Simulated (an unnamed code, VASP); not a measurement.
# Cross-check of SnO between VASP and the unnamed code

One calculation is typed for both programs; each brings its own data sets and cutoff. How far apart do they land? The cell is generated by rule, not measured, and may not be a known phase. The cell is taken from a series of runs on this material, whose earlier steps may have relaxed or scaled it; both programs get it as it stands.

Program: the unnamed code. Level of theory: plane waves, with VASP 6.6.1 beside it; single point at PBEsol. Results are calculated unless marked as measured.

The structure was built from a prototype and need not be the compound's stable phase.

### Step 1. The structure

Symmetry: Amm2, No. 38, orthorhombic system. Conventional cell: a = 3.081 Å, b = 4.357 Å, c = 4.357 Å, α = 90.00°, β = 90.00°, γ = 90.00°. Nearest to Sn lie 8 O at 2.63 to 2.71 Å. Nearest to O lie 8 Sn at 2.63 to 2.71 Å. Farther neighbours and most contacts between anions are not listed.

### Step 2. VASP: single point, PBEsol

A single point gives forces, pressure and levels at one fixed geometry, so differences don't come from the geometry; what else differs is listed under the comparison.

Lines of VASP's logs that name or quote its potential files are left out.

File INCAR:

```
SYSTEM = SnO
PREC = Accurate
ENCUT = 600
EDIFF = 1E-06
NELM = 120
ISMEAR = 1
SIGMA = 0.15
LREAL = .FALSE.
ALGO = Normal
GGA = PS
NBANDS = 16
LORBIT = 11
LWAVE = .FALSE.
LCHARG = .FALSE.
ISIF = 2
LASPH = .TRUE.
GGA_COMPAT = .FALSE.
KPAR = 2
```

File POSCAR:

```
SnO
1.0
    3.0805550157      0.0000000000      0.0000000000
    0.0000000000      3.0805550157      0.0000000000
    0.0000000000      0.0000000000      3.0805550157
Sn O
1 1
Direct
    0.0000000000      0.0012374326      0.0012374326
    0.5000000000      0.4908184496      0.4908184496
```

File KPOINTS:

```
Automatic mesh
0
Gamma
12 12 12
0 0 0
```

The projector-augmented-wave data sets are Sn_d and O (PBE family, release 64).

On the command line:

```console
mpirun -np 2 vasp_std
```

Numbers of over 12 decimals in the logs are rounded to 6 here.

What it wrote:

```text
[banner, memory and clock lines left out]
running    2 mpi-ranks, on    1 nodes
 distrk:  each k-point on    1 cores,    2 groups
 distr:  one band on    1 cores,    1 groups

 POSCAR found type information on POSCAR SnO
 POSCAR found :  2 types and       2 ions
|                                                                             |
|               ----> ADVICE to this user running VASP <----                  |
|                                                                             |
|     You enforced a specific xc type in the INCAR file but a different       |
|     [... a line on the potential file left out ...]
|     I HOPE YOU KNOW WHAT YOU ARE DOING!                                     |
|                                                                             |

 LDA part: xc-table for (Slater+PW92), standard interpolation
 POSCAR, INCAR and KPOINTS ok, starting setup
 FFT: planning ... GRIDC
 FFT: planning ... GRID_SOFT
 FFT: planning ... GRID
 WAVECAR not read
 entering main loop
       N       E                     dE             d eps       ncg     rms          rms(c)
DAV:   1     0.147997646592E+03    0.14800E+03   -0.11429E+04  9952   0.214E+03
DAV:   2    -0.348475510418E+00   -0.14835E+03   -0.14222E+03 11088   0.441E+02
DAV:   3    -0.120206287056E+02   -0.11672E+02   -0.11627E+02 11016   0.103E+02
DAV:   4    -0.122436905120E+02   -0.22306E+00   -0.22302E+00 11768   0.152E+01
DAV:   5    -0.122499436061E+02   -0.62531E-02   -0.62530E-02 12368   0.242E+00    0.725E+00
DAV:   6    -0.108925016888E+02    0.13574E+01   -0.95394E+00 11496   0.423E+01    0.461E+00
DAV:   7    -0.106690645190E+02    0.22344E+00   -0.14041E+00 11640   0.751E+00    0.128E+00
DAV:   8    -0.106406336377E+02    0.28431E-01   -0.14264E-01 11464   0.332E+00    0.240E-01
DAV:   9    -0.106401577313E+02    0.47591E-03   -0.40337E-03 12200   0.655E-01    0.824E-02
DAV:  10    -0.106401417562E+02    0.15975E-04   -0.36388E-04 12816   0.334E-01    0.211E-02
DAV:  11    -0.106401401118E+02    0.16444E-05   -0.11807E-04 12288   0.182E-01    0.229E-02
DAV:  12    -0.106401306167E+02    0.94951E-05   -0.22732E-05 12056   0.667E-02    0.232E-03
DAV:  13    -0.106401307300E+02   -0.11335E-06   -0.13994E-06  7240   0.112E-02
   1 F= -.10640131E+02 E0= -.10640081E+02  d E =-.147873E-03
```

OUTCAR, selected parts (step 2):

```text
ion  position               nearest neighbor table
   1  0.000  0.001  0.001-   2 2.63   2 2.63   2 2.67   2 2.67   2 2.67   2 2.67   2 2.71   2 2.71

  LATTYP: Found a simple cubic cell.
 ALAT       =     3.0805550157

 Subroutine GETGRP returns: Found  4 space group operations
 (whereof  4 operations were pure point group operations)

The static configuration has the point symmetry C_2v.

 Found    301 irreducible k-points:

   k-points           NKPTS =    301   k-points in BZ     NKDIM =    301   number of bands    NBANDS=     16

   dimension x,y,z NGX =    28 NGY =   28 NGZ =   28
   dimension x,y,z NGXF=    56 NGYF=   56 NGZF=   56

   ENCUT  =  600.0 eV  44.10 Ry    6.64 a.u.   6.15  6.15  6.15*2*pi/ulx,y,z

   NELECT =      20.0000    total number of electrons

 k-points in reciprocal lattice and weights: Automatic mesh
   0.00000000  0.00000000  0.00000000       0.001
   0.08333333  0.00000000  0.00000000       0.001
   0.00000000  0.08333333  0.00000000       0.002
   0.16666667  0.00000000  0.00000000       0.001
   0.00000000  0.16666667  0.00000000       0.002
   0.25000000  0.00000000  0.00000000       0.001
   0.00000000  0.25000000  0.00000000       0.002
   0.33333333  0.00000000  0.00000000       0.001
   0.00000000  0.33333333  0.00000000       0.002
[...]
0.41666667  0.50000000  0.50000000       0.001
   0.50000000  0.50000000  0.50000000       0.001

 average (electrostatic) potential at core
       1 -98.2226       2 -66.2663

 E-fermi :   8.6559

 k-point     1 :       0.0000    0.0000    0.0000
  band No.  band energies     occupation
    ...
      6      -9.6635      2.00000
      7       1.0789      2.00000
      8       5.8887      2.00000
      9       5.8908      2.00000
     10       5.8942      2.00000
     11      16.4495      0.00000
     12      16.5281      0.00000
     13      16.8541      0.00000
     14      16.9133      0.00000
     15      16.9836      0.00000
    ...

 k-point     2 :       0.0833    0.0000    0.0000
  band No.  band energies     occupation
    ...
      6      -9.6175      2.00000
      7       0.9738      2.00000
      8       5.9169      2.00000
      9       5.9402      2.00000
     10       5.9424      2.00000
     11      15.1345      0.00000
     12      16.4988      0.00000
     13      16.8079      0.00000
     14      16.9712      0.00000
     15      18.3168      0.00000
    ...

 k-point     3 :       0.0000    0.0833    0.0000
  band No.  band energies     occupation
    ...
      6      -9.6175      2.00000
      7       0.9741      2.00000
      8       5.9208      2.00000
      9       5.9370      2.00000
     10       5.9414      2.00000
     11      15.1252      0.00000
     12      16.5614      0.00000
     13      16.8076      0.00000
     14      16.9103      0.00000
     15      18.3248      0.00000
    ...

  Total       -0.0085902     -0.0035682     -0.0035682      0.0000000     -0.0038165      0.0000000
  in kB       -0.4707914     -0.1955567     -0.1955567      0.0000000     -0.2091628      0.0000000
  external PRESSURE =      -0.2873016 kB  Pullay stress =       0.0000000 kB

  energy-cutoff  :      600.00
  volume of cell :       29.23
      direct lattice vectors                 reciprocal lattice vectors
     3.080555016  0.000000000  0.000000000     0.324616829  0.000000000  0.000000000
     0.000000000  3.080555016  0.000000000     0.000000000  0.324616829  0.000000000
     0.000000000  0.000000000  3.080555016     0.000000000  0.000000000  0.324616829

 POSITION                                       TOTAL-FORCE (eV/Angst)
 -----------------------------------------------------------------------------------
      0.00000      0.00381      0.00381         0.000000      0.117127      0.117127
      1.54028      1.51199      1.51199         0.000000     -0.117127     -0.117127
 -----------------------------------------------------------------------------------
    total drift:                               -0.000000      0.000193      0.000194

  FREE ENERGIE OF THE ION-ELECTRON SYSTEM (eV)
  ---------------------------------------------------
  free  energy   TOTEN  =       -10.6401307300 eV

  energy  without entropy=      -10.6399828570  energy(sigma->0) =      -10.64008144

 total charge
# of ion       s       p       d       tot
------------------------------------------
    1        1.399   0.622  10.029  12.051
    2        1.588   3.258   0.000   4.846
--------------------------------------------------
tot          2.987   3.880  10.029  16.896

[... 3 further parts left out ...]
```

The PAW data sets were made with PBE, which is usual practice but a small mismatch for other functionals.

### Step 3. The unnamed code: single point, PBEsol

The unnamed code runs on its default PAW (the set named soft_2) files.

The same cell, functional, mesh and smearing now go to the unnamed code, which takes its cutoff from its data sets.

File input.yaml:

```yaml
crystal:
  lattice:
    - [3.0805550157, 0.0, 0.0]
    - [0.0, 3.0805550157, 0.0]
    - [0.0, 0.0, 3.0805550157]
  atoms:
    - { symbol: Sn, position: [0.0, 0.0012374326, 0.0012374326] }
    - { symbol: O, position: [0.5, 0.4908184496, 0.4908184496] }
kpoints:
  mp_grid: { grid: [12, 12, 12] }
hamiltonian:
  xc: pbesol
scf:
  occupations: { method: methfessel_paxton, width: 0.15 }
output:
  forces: true
  stress: true
  eigenvalues: true
```

On the command line:

```console
dft run input.yaml --threads 4 --pin off --max-ram 7168MiB --backend cpu --events-out ev --progress --plain --runs-dir out
```

What it wrote:

```text
Engine: dft, aarch64-unknown-linux-gnu
Pseudopotentials: kind: paw
Pseudopotential: Sn, paw, valence charge 14, recommended cutoff 420 eV (normal), Sn.paw
Pseudopotential: O, paw, valence charge 6, recommended cutoff 420 eV (normal), O.paw
Functional definition: PBEsol
  exchange = pbesol_x
  correlation = pbesol_c
Crystal: 2 atoms, lattice volume = 29.234 Å³
Basis set: ecut = 420 eV, 587 PW (Γ), exchange–correlation on 48×48×48 points (8 copies of the dense FFT grid, shifted against one another)
Bands: 14, of which v1, the nominal top of the filled ones, is band 10 counted from 1 (9 counted from 0)
Symmetry: 4 space group operations
Space group: Amm2 (ITA 38), of the structure as read, at distance tolerance 3.1e-5 Å
k-points: 301 of 1728 (time reversal used)
Non-local potential: Sn, projectors of the file, l = 0: 2, l = 1: 2, l = 2: 2, l = 3: 2
Non-local potential: O, projectors of the file, l = 0: 2, l = 1: 2, l = 2: 1
PAW form: soft (Blöchl's): semilocal exchange-correlation on the pseudo side does not see the compensation charge
PAW frozen core: Sn, regenerated for the run's functional, and the local potential with it (the file was generated under x = pbe(κ = 0.804, μ = 0.219515), c = pbe(β = 0.066725))
PAW frozen core: O, regenerated for the run's functional, and the local potential with it (the file was generated under x = pbe(κ = 0.804, μ = 0.219515), c = pbe(β = 0.066725))
PAW one-centre angular grid: Sn, 590 points (default); XC on 64 Gauss nodes
PAW one-centre angular grid: O, 110 points (default); XC on 64 Gauss nodes
Initial density: superposition of atomic densities (neutral atoms: chi_scale 0, normalization atom), corrected by the library's trained network
Initial wavefunctions: pseudopotential atomic-orbital guess
Functional: x = pbesol(κ = 0.804, μ = 0.123457), c = pbesol(β = 0.046)
SCF iter   1: F=—  HF=-6509.230061 eV  |F-HF|=—  |Δ(HF+E_count)|=         —  Δρ=1.14e-2  dr2=3.03e-2  ethr=1.77e-3  ⟨swp⟩=5.0  Hψ=21096  notcnv=0
preconditioner: auto → none  [insulator: Δε(μ)=0.261 eV  Ē_g=20.018 eV  σ=0.150 eV  W_gap=0.62  n_scr=6 (ndim 8)  ℏωp=30.7 eV  f_vac=0.000  D(μ)=0.16/eV (n_scr^D=0)  ε∞_Penn≈3.4]
SCF iter   2: F=—  HF=-6509.222088 eV  |F-HF|=—  |Δ(HF+E_count)|=   7.97e-3  S|Δr|=    0.00e0  Δρ=3.70e-3  dr2=4.13e-3  ethr=1.52e-4  ⟨swp⟩=1.6  Hψ=7193  notcnv=0
SCF iter   3: F=—  HF=-6509.221355 eV  |F-HF|=—  |Δ(HF+E_count)|=   7.34e-4  S|Δr|=    0.00e0  Δρ=5.22e-4  dr2=8.14e-5  ethr=2.06e-5  ⟨swp⟩=2.0  Hψ=4776  notcnv=0
SCF iter   4: F=—  HF=-6509.221353 eV  |F-HF|=—  |Δ(HF+E_count)|=   1.40e-6  S|Δr|=    0.00e0  Δρ=1.13e-4  dr2=2.70e-6  ethr=4.07e-7  ⟨swp⟩=1.8  Hψ=4658  notcnv=0
SCF iter   5: F=—  HF=-6509.221354 eV  |F-HF|=—  |Δ(HF+E_count)|=   6.95e-7  S|Δr|=    0.00e0  Δρ=2.31e-5  dr2=1.51e-7  ethr=1.35e-8  ⟨swp⟩=2.8  Hψ=7451  notcnv=0
SCF iter   6: F=-6509.221354 eV  HF=-6509.221354 eV  |F-HF|=5.89e-9  |Δ(HF+E_count)|=   3.38e-8  S|Δr|=    0.00e0  Δρ=6.60e-6  dr2=4.49e-9  ethr=5.00e-10  ⟨swp⟩=5.0  Hψ=17674  notcnv=0
SCF 1 converged in 6 iterations: F = -6509.221354 eV  dr2 = 4.49e-9
  greatest PAW one-centre occupation: 0.993 electrons in one spin orbital (limit 2), on the Sn atom at site 0 (counted from 0), in its partial waves of l = 2
SCF converged after 6 iterations
Stability not checked: this state was not tested for a lower state beside it, because cold or Methfessel-Paxton smearing, or corrected tetrahedra, fill the levels in a way that the test cannot read (fill_not_monotonic; see scf.lower_state_search)
Free energy (F): -6509.221354 eV
Harris-Foulkes:  -6509.221354 eV  (|F-HF|=5.89e-9)
Internal energy: -6509.221214 eV  (E = F + TS)
E sigma→0 (E₀):  -6509.221319 eV
Entropy (-TS):   -0.000140 eV (-0.070 meV/atom)
Fermi energy:    12.045679 eV
--- Per-component energies (eV) ---
  E_band       = -40.482075
  E_kinetic    = 358.641916
  E_local      = -890.596668  (includes V_loc(G=0)·N_el)
  E_nonlocal   = 17.178457
  E_hartree    = 524.341626
  E_xc         = -453.568238
  E_vxc        = -191.864962  (∫ρ·V_xc dr)
  E_paw        = -4212.383518  (= ΣΔE_a)
  E_vpaw       = -382.526526  (= ΣTr[D̂ρ^β])
  E_aug_tail   = 0.002313  (compensation charges beyond the density's cutoff)
  E_ewald      = -1853.157229
  E_core_change = 0.320128  (= ΣΔE_core)
  E_smearing   = -0.000140  (= −TS)
  E_closure    = 0.000000  (closes the sum)
  Σ components = -6509.221354   (vs F -6509.221354, Δ=0.00e0)
--- Forces (eV/Å), atoms counted from 1 ---
  atom   1  Sn     0.00000000     0.11960705     0.11960705
  atom   2  O      0.00000000    -0.11958991    -0.11958991
  max |Σ_I F_I| component: 1.71e-5 eV/Å
--- Stress (GPa, compression-positive) ---
        0.004548       0.000000      -0.000000
        0.000000       0.032614      -0.020561
       -0.000000      -0.020561       0.032614
  P = ⅓ Tr σ = 0.0233 GPa (0.233 kbar)
--- Band table (eV; the first three rows and the last of 301) ---
  k-point 0: bands = [... 6 lower, 4.4657, 9.2755, 9.2776, 9.2811, 19.8329, 19.9104, 20.2400, 20.2980]
  k-point 1: bands = [... 6 lower, 4.3612, 9.3087, 9.3242, 9.3287, 18.5111, 19.9448, 20.1943, 20.2943]
  k-point 2: bands = [... 6 lower, 4.0700, 9.4164, 9.4594, 9.4646, 16.9643, 19.9849, 20.0543, 20.3660]
  k-point 300: bands = [... 6 lower, 8.4294, 8.4311, 8.4412, 10.8765, 11.8215, 11.8363, 11.8375, 24.4883]
```

The job ended after 2.3 s (4 threads of Arm Neoverse V2, shared host).

The run ends at a pressure of 0.02 GPa, with forces up to 0.17 eV/Å.

### Step 4. Differences

Known differences besides the PAW data sets themselves: the cutoff is 420 eV in the unnamed code and 600 eV in VASP; the unnamed code makes its cores anew for this functional, VASP keeps those of its PBE data sets. Total energies have different zeros and are not compared.

The two programs side by side:

```
      quantity  unnamed  VASP  difference
pressure (GPa)    0.02  -0.03       +0.05
```

Forces (eV/Å; atoms numbered as in POSCAR):

```
atom        unnamed x, y, z           VASP x, y, z
 Sn1    0.000, 0.120, 0.120    0.000, 0.117, 0.117
  O2  0.000, -0.120, -0.120  0.000, -0.117, -0.117
```

The forces differ by 2.0 meV/Å r.m.s., which is 2.1 % of the r.m.s. force of 0.10 eV/Å (both taken over all components).

### Step 5. The unnamed code: single point, PBEsol

With cell and atoms fixed, the geometry can't cause a difference; cores, projectors, grids and the points listed under the comparison can.

The cell is taken from a series of runs on this material, whose earlier steps may have relaxed or scaled it; both programs get it as it stands.

input.yaml, the sections that differ from step 3:

```yaml
crystal:
  lattice:
    - [3.0805550157, 0.0, 0.0]
    - [0.0, 3.0805550157, 0.0]
    - [0.0, 0.0, 3.0805550157]
  atoms:
    - { symbol: Sn, position: [0.0, 0.0024748652, 0.0024748652] }
    - { symbol: O, position: [0.5, 0.4816368991, 0.4816368991] }
# kpoints, hamiltonian, scf, output: as in step 3
```

What it wrote:

```text
[...]
Crystal: 2 atoms, lattice volume = 29.234 Å³
Basis set: ecut = 420 eV, 587 PW (Γ), exchange–correlation on 48×48×48 points (8 copies of the dense FFT grid, shifted against one another)
Bands: 14, of which v1, the nominal top of the filled ones, is band 10 counted from 1 (9 counted from 0)
Symmetry: 4 space group operations
[...]
k-points: 301 of 1728 (time reversal used)
[...]
--- Band table (eV; the first three rows and the last of 301) ---
  k-point 0: bands = [... 6 lower, 4.4731, 9.2609, 9.2691, 9.2829, 19.6224, 19.8100, 20.2504, 20.4247]
  k-point 1: bands = [... 6 lower, 4.3685, 9.3015, 9.3095, 9.3284, 18.4824, 19.7985, 20.2046, 20.4482]
  k-point 2: bands = [... 6 lower, 4.0770, 9.4066, 9.4443, 9.4653, 16.9568, 19.8654, 20.0645, 20.4983]
  k-point 300: bands = [... 6 lower, 8.3901, 8.3971, 8.4366, 10.8749, 11.8217, 11.8806, 11.8846, 24.4678]
[key lines of the parts left out:]
SCF converged after 6 iterations
Free energy (F): -6509.232786 eV
Fermi energy:    12.055288 eV
P = ⅓ Tr σ = 0.0978 GPa (0.978 kbar)
```

Elapsed: 2.3 s, on 4 threads of Arm Neoverse V2, shared host.

The run ends at a pressure of 0.10 GPa, with forces up to 0.33 eV/Å.

### Step 6. VASP: single point, PBEsol

The same cell, functional, mesh and smearing now go to VASP, with its own data sets and cutoff.

INCAR is that of step 2.

File POSCAR:

```
SnO
1.0
    3.0805550157      0.0000000000      0.0000000000
    0.0000000000      3.0805550157      0.0000000000
    0.0000000000      0.0000000000      3.0805550157
Sn O
1 1
Direct
    0.0000000000      0.0024748652      0.0024748652
    0.5000000000      0.4816368991      0.4816368991
```

KPOINTS is that of step 2.

On the command line:

```console
mpirun -np 2 vasp_std
```

What it wrote:

```text
[banner, memory and clock lines left out]
running    2 mpi-ranks, on    1 nodes
[...]
[... a notice as in an earlier step ...]

 LDA part: xc-table for (Slater+PW92), standard interpolation
 POSCAR, INCAR and KPOINTS ok, starting setup
[...]
entering main loop
       N       E                     dE             d eps       ncg     rms          rms(c)
DAV:   1     0.147602778319E+03    0.14760E+03   -0.11433E+04 10000   0.214E+03
DAV:   2    -0.453849871762E+00   -0.14806E+03   -0.14193E+03 11168   0.441E+02
DAV:   3    -0.120296803372E+02   -0.11576E+02   -0.11533E+02 10952   0.103E+02
DAV:   4    -0.122519801425E+02   -0.22230E+00   -0.22226E+00 11824   0.152E+01
[...]
DAV:  11    -0.106513304366E+02    0.30134E-05   -0.11124E-04 12440   0.179E-01    0.219E-02
DAV:  12    -0.106513222955E+02    0.81410E-05   -0.19735E-05 12016   0.610E-02    0.248E-03
DAV:  13    -0.106513224205E+02   -0.12499E-06   -0.14426E-06  7040   0.114E-02
   1 F= -.10651322E+02 E0= -.10651283E+02  d E =-.118586E-03
```

(Continued in part 2 of 2.)

[Lines on the potential files, build, host, timing and source positions are cut from VASP's logs without a mark.]

[Logs are printed without paths, hosts, clocks, repeated set-up lines and the standing remarks that a program may print on its own settings, such as how far it seeks lower states.]

[Hosts, paths, dates, database ids (printed as entryN), source tags and the programs' standing remarks are cut or masked in the printed files.]
